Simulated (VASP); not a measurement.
Level of theory: HSE06 screened hybrid, VASP's PBE PAW potentials (set 64) (plane waves; VASP 6.6.1).

Input for VASP

### INCAR
```
SYSTEM = ZrSe2
PREC = Accurate
ENCUT = 400
EDIFF = 1E-6
NELM = 100
ALGO = Normal
LREAL = .FALSE.
LASPH = .TRUE.
ISMEAR = 0
SIGMA = 0.05
GGA = PE
LMAXMIX = 4
LWAVE = .FALSE.
LCHARG = .FALSE.
ISIF = 2
HFSCREEN = 0.2
AEXX = 0.25
LHFCALC = .TRUE.
PRECFOCK = Fast
ISYM = 3
```

**POSCAR**
```
ZrSe2
3.770
  0.5000000000  -0.8660254642   0.0000000000
  0.5000000000   0.8660254642   0.0000000000
  0.0000000000   0.0000000000   1.6286472149
Zr Se
1 2
Cart
  0.0000000000   0.0000000000   0.0000000000
  0.5000000000   0.2886757321   0.4153050398
  0.5000000000  -0.2886757321   1.2133421751
```

File KPOINTS:
```
kpoints
0
gamma
2 2 2
```

POTCAR, in this order: Zr_sv Se (PBE.64 set). Program: vasp_std.

Q: What will the output report for the number of irreducible k-points (NKPTS), number of bands (NBANDS), largest plane-wave count, number of space-group operations, FFT grid (NGX, NGY, NGZ)?

A: 
```json
{
 "number of irreducible k-points (NKPTS)": "4",
 "number of bands (NBANDS)": "16",
 "largest_plane_wave_count": "1389",
 "number_of_space_group_operations": "12",
 "FFT grid (NGX, NGY, NGZ)": "28 × 28 × 40"
}
```

The compound is ZrSe2 in the 1T layered structure. The cell was not relaxed at this level. The k-mesh is coarse (spacing up to 0.96 per Å, 2π included), so energies and gaps from this run may not be converged in it; the setup counts above are exact for this input.
